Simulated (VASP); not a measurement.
# TaTeSe in VASP: notebook

One slab, TaTeSe, is run at these levels: PBE+D3(BJ); tasks: single point.

Program: VASP 6.6.1. These are calculated values, not measurements. Logs are shortened: lines on timing, memory, paths and dates and some standing lists are left out, and cuts for length are marked.

## Step 1: The slab as given

The cell holds a slab with vacuum, 3 atoms: a = 3.549 Å, b = 3.549 Å, c = 32.000 Å, α = 90.00°, β = 90.00°, γ = 120.00°.

The cell was built by a generator and needn't be a form met in nature.

## Step 2: Single point, PBE+D3(BJ)

The input, INCAR:

```
SYSTEM = TaTeSe
PREC     = Accurate       ! precision mode
ENCUT    = 520            ! plane-wave cutoff, eV
EDIFF    = 1E-6           ! SCF threshold, eV
ISMEAR   = 0              ! smearing method
SIGMA    = 0.1            ! smearing width, eV
LREAL    = .FALSE.        ! projectors in reciprocal space
LASPH    = .TRUE.         ! aspherical terms in the spheres
NELM     = 100            ! most SCF steps
ALGO     = Fast           ! electronic algorithm
ISIF     = 2              ! what is computed and relaxed
LWAVE    = .FALSE.        ! write WAVECAR
LCHARG   = .FALSE.        ! write CHGCAR
LDIPOL   = .TRUE.       
IDIPOL   = 3            
DIPOL    = 0.5 0.5 0.500
GGA      = PE             ! functional
IVDW     = 12             ! dispersion correction
NBANDS   = 18             ! bands
```

The input, KPOINTS:

```
regular mesh
0
G
  15 15 1
  0 0 0
```

The input, POSCAR:

```
TaTeSe
1.0
    3.5491652991      0.0000000000      0.0000000000
   -1.7745826495      3.0736673112      0.0000000000
    0.0000000000      0.0000000000     32.0000000000
Ta Se Te
1 1 1
Direct
    0.0000000000      0.0000000000      0.5031628321
    0.3333333333      0.6666666667      0.5531095439
    0.6666666667      0.3333333333      0.4437276241
```

Potentials or basis: VASP PAW PBE potentials, release 64 (Ta_pv, Se, Te).

Command:

```
> cat potpaw_PBE.64/Ta_pv/POTCAR potpaw_PBE.64/Se/POTCAR potpaw_PBE.64/Te/POTCAR > POTCAR
> mpirun -np 1 vasp_std > vasp.out
```

OUTCAR:

```text
SYSTEM = TaTeSe
   PREC = Accurate
   ENCUT = 520
   EDIFF = 1E-6
   ISMEAR = 0
   LREAL = .FALSE.
   LASPH = .TRUE.
   NELM = 100
   ISIF = 2
   GGA = PE
   IVDW = 12
 IVDW          = 12

 ion  position               nearest neighbor table
   1  0.000  0.000  0.503-   2 2.60   2 2.60   2 2.60   3 2.80   3 2.80   3 2.80
   2  0.333  0.667  0.553-   1 2.60   1 2.60   1 2.60
   3  0.667  0.333  0.444-   1 2.80   1 2.80   1 2.80

  LATTYP: Found a hexagonal cell.
 ALAT       =     3.5491652991
 C/A-ratio  =     9.0162044603

  Lattice vectors:

 A1 = (   3.5491652991,   0.0000000000,   0.0000000000)
 A2 = (  -1.7745826495,   3.0736673112,   0.0000000000)
 A3 = (   0.0000000000,   0.0000000000,  32.0000000000)

Analysis of symmetry for initial positions (statically):
=====================================================================
 Subroutine PRICEL returns:
 Original cell was already a primitive cell.

 Routine SETGRP: Setting up the symmetry group for a
 hexagonal supercell.

 Subroutine GETGRP returns: Found  6 space group operations
 (whereof  6 operations were pure point group operations)
 out of a pool of 24 trial point group operations.

The static configuration has the point symmetry C_3v.

Analysis of symmetry for dynamics (positions and initial velocities):
=====================================================================
 Subroutine PRICEL returns:
 Original cell was already a primitive cell.

 Routine SETGRP: Setting up the symmetry group for a
 hexagonal supercell.

 Subroutine GETGRP returns: Found  6 space group operations
 (whereof  6 operations were pure point group operations)
 out of a pool of 24 trial point group operations.

The dynamic configuration has the point symmetry C_3v.

 Subroutine INISYM returns: Found  6 space group operations
 (whereof  6 operations are pure point group operations),
 and found     1 'primitive' translations

----------------------------------------------------------------------------------------

                                     Primitive cell

  volume of cell :     349.0865

  direct lattice vectors                    reciprocal lattice vectors
     3.549165299  0.000000000  0.000000000     0.281756389  0.162672127  0.000000000
    -1.774582650  3.073667311  0.000000000     0.000000000  0.325344255  0.000000000
     0.000000000  0.000000000 32.000000000     0.000000000  0.000000000  0.031250000

  length of vectors
     3.549165299  3.549165299 32.000000000     0.325344255  0.325344255  0.031250000

  position of ions in fractional coordinates (direct lattice)
     0.000000000  0.000000000  0.503162832
     0.333333333  0.666666667  0.553109544
[... 90 lines left out ...]
   NELECT =      23.0000    total number of electrons
   NUPDOWN=      -1.0000    fix difference up-down
   EMIN   =  10.00;   EMAX   =-10.00  energy-range for DOS
   EFERMI =   0.00;   METHOD = LEGACY
   ISMEAR =     0;   SIGMA  =   0.10  broadening in eV -4-tet -1-fermi 0-gaus
   EFERMI_NEDOS =   21; number of points for ismear=-14 and -15
   IALGO  =     68    algorithm
   IMIX   =      4    mixing-type and parameters
     AMIX     =   0.40;   BMIX     =  1.00
     AMIX_MAG =   1.60;   BMIX_MAG =  1.00
  volume/ion in A,a.u.               =     116.36       785.25
  Fermi-wavevector in a.u.,A,eV,Ry     =   0.661211  1.249507  5.948458  0.437199
  Thomas-Fermi vector in A             =   1.733899
   LORBIT       =      0    0 simple, 1 ext, 2 COOP (PROOUT), +10 PAW based schemes
   GGA     = PE    functional components
   LHFCALC =     F    Hartree Fock is set to
   AEXX    =    0.0000 exact exchange contribution
   IVDW    =    12    specifies the selected vdW correction
   LEPSILON=     F    determine dielectric tensor
   LRPA    =     F    only Hartree local field effects (RPA)
 non-spin polarized calculation
 RMM-DIIS sequential band-by-band and
 Gauss-broadening in eV      SIGMA  =   0.10
  energy-cutoff  :      520.00
  volume of cell :      349.09
 maximum number of plane-waves:      9511
 NGX is ok and might be reduce to    28
   NGX = 13   NGY = 13   NGZ =119

 number of electron      23.0000004 magnetization

 dipolmoment           0.000000      0.000000      0.028163 electrons x Angstroem

 Free energy of the ion-electron system (eV)
  ---------------------------------------------------
  ext. energy  EPLUGINS =         0.00000000
  ---------------------------------------------------
  free energy    TOTEN  =       -20.04961160 eV

  energy without entropy =      -20.03372313  energy(sigma->0) =      -20.04166737

 E-fermi :  -2.2726     XC(G=0):  -2.5100

 val. band max:       -2.2764299090   @ k =   0.3333   0.1333   0.0000
 cond. band min:      -2.2376660617   @ k =   0.1333   0.0667   0.0000
 fundamental gap:      0.0387638473
 Fermi energy:        -2.2726146786

 k-point     1 :       0.0000    0.0000    0.0000
  band No.  band energies     occupation
      1     -37.4373      2.00000
      2     -37.4373      2.00000
      3     -37.3962      2.00000
      4     -16.4147      2.00000
      5     -14.8193      2.00000
      6      -8.1208      2.00000
[... 481 lines left out ...]
      5     -13.1226      2.00000
      6      -8.0393      2.00000
[... 10 lines left out ...]
     17       2.9670      0.00000
     18       3.6267      0.00000

 [... further k-points ...]

------------------------ aborting loop because EDIFF is reached ----------------------------------------

 vacuum level on the upper side and lower side of the slab       (xc-potential included)         0.223        -0.237

 Edisp (eV)   -1.02260

 E8    (eV) :    -0.5055

  FORCE on cell =-STRESS in cart. coord.  units (eV):
  Direction    XX          YY          ZZ          XY          YZ          ZX
  --------------------------------------------------------------------------------------
  -------------------------------------------------------------------------------------
  Total       0.03936     0.03936     0.06640     0.00000     0.00000     0.00000
  in kB       0.18067     0.18067     0.30477     0.00000     0.00000     0.00000
  external pressure =        0.22 kB  Pullay stress =        0.00 kB

 VOLUME and BASIS-vectors are now :
 -----------------------------------------------------------------------------
  energy-cutoff  :      520.00
  volume of cell :      349.09
      direct lattice vectors                 reciprocal lattice vectors
     3.549165299  0.000000000  0.000000000     0.281756389  0.162672127  0.000000000
    -1.774582650  3.073667311  0.000000000     0.000000000  0.325344255  0.000000000
     0.000000000  0.000000000 32.000000000     0.000000000  0.000000000  0.031250000

 POSITION                                       TOTAL-FORCE (eV/Angst)
 -----------------------------------------------------------------------------------
      0.00000      0.00000     16.10121         0.000000     -0.000000     -0.006089
     -0.00000      2.04911     17.69951         0.000000      0.000000      0.024904
      1.77458      1.02456     14.19928        -0.000000      0.000000     -0.018816
 -----------------------------------------------------------------------------------
    total drift:                               -0.000000      0.000000     -0.000179

  FREE ENERGIE OF THE ION-ELECTRON SYSTEM (eV)
  ---------------------------------------------------
  free  energy   TOTEN  =       -21.0722123068 eV

  energy  without entropy=      -21.0563238342  energy(sigma->0) =      -21.06426807

 vacuum level on the upper side and lower side of the slab         2.384         1.916
```

It took 7.7 min on 1 thread of Intel Xeon Platinum 8488C (Sapphire Rapids), shared host; peak memory 0.58 GiB.

Results:

* Free energy: -21.0722 eV
* Largest force: 0.025 eV/Å
* Band gap on the k mesh: none (metal or under the smearing width)
* Dispersion energy per atom: -0.341 eV

Forces on the atoms (eV/Å):
```
Ta   0.000  0.000 -0.006
Se   0.000  0.000  0.025
Te   0.000  0.000 -0.019
```

## Step 3: Single point, PBE+D3(BJ)

This run uses another cell than the first one, of 114.58 Å³/atom, 0.985 times its volume.

The input, INCAR:

```
SYSTEM = TaTeSe
ALGO = Fast
DIPOL = 0.5 0.5 0.500
EDIFF = 1E-6
ENCUT = 520
GGA = PE
IDIPOL = 3
ISIF = 2
ISMEAR = 0
IVDW = 12
LASPH = .TRUE.
LCHARG = .TRUE.
LDIPOL = .TRUE.
LELF = .TRUE.
LREAL = .FALSE.
LVACPOTAV = .TRUE.
LVHAR = .TRUE.
LWAVE = .FALSE.
NBANDS = 18
NELM = 80
PREC = Accurate
SIGMA = 0.1
```

The input, KPOINTS:

```
k-points
0
G
  15 15 1
  0 0 0
```

The input, POSCAR:

```
TaTeSe
1.0
    3.5219494110      0.0000000000      0.0000000000
   -1.7609747055      3.0500976607      0.0000000000
    0.0000000000      0.0000000000     32.0000000000
Ta Se Te
1 1 1
Direct
    0.0000000000      0.0000000000      0.5030042127
    0.3333333333      0.6666666667      0.5538311947
    0.6666666667      0.3333333333      0.4431645926
```

Potentials or basis: VASP PAW PBE potentials, release 64 (Ta_pv, Se, Te).

Command:

```
> cat potpaw_PBE.64/Ta_pv/POTCAR potpaw_PBE.64/Se/POTCAR potpaw_PBE.64/Te/POTCAR > POTCAR
> mpirun -np 1 vasp_std > vasp.out
```

Run time: 7.7 min. Hardware: 1 thread of Intel Xeon Platinum 8488C (Sapphire Rapids), shared host; peak memory 0.59 GiB.

The run converged. Its results:

```yaml
Free_energy: -21.0684 eV
Largest_force: 0.109 eV/Å
Band_gap_on_the_k_mesh: none (metal or under the smearing width)
Dispersion_energy_per_atom: -0.345 eV
Work_function_of_the_upper_face: 4.70 eV
Work_function_of_the_lower_face: 4.18 eV
```

Forces in eV/Å, atoms in the order of the input:
```
Ta   0.000  0.000  0.102
Se   0.000  0.000 -0.109
Te   0.000  0.000  0.007
```

Levels at points of the mesh, in eV from the Fermi level:
| k point | band 7 | band 8 | band 9 | band 10 | band 11 | band 12 | band 13 | band 14 | band 15 | band 16 |
| --- | --- | --- | --- | --- | --- | --- | --- | --- | --- | --- |
| (0.00, 0.00, 0.00) | -2.65 | -2.64 | -2.64 | -0.04 | 0.27 | 0.27 | 0.79 | 0.79 | 3.45 | 4.07 |

Spin-orbit coupling is left out, which matters for the levels of Ta, Te.

(Part 1 of 2 ends here.)
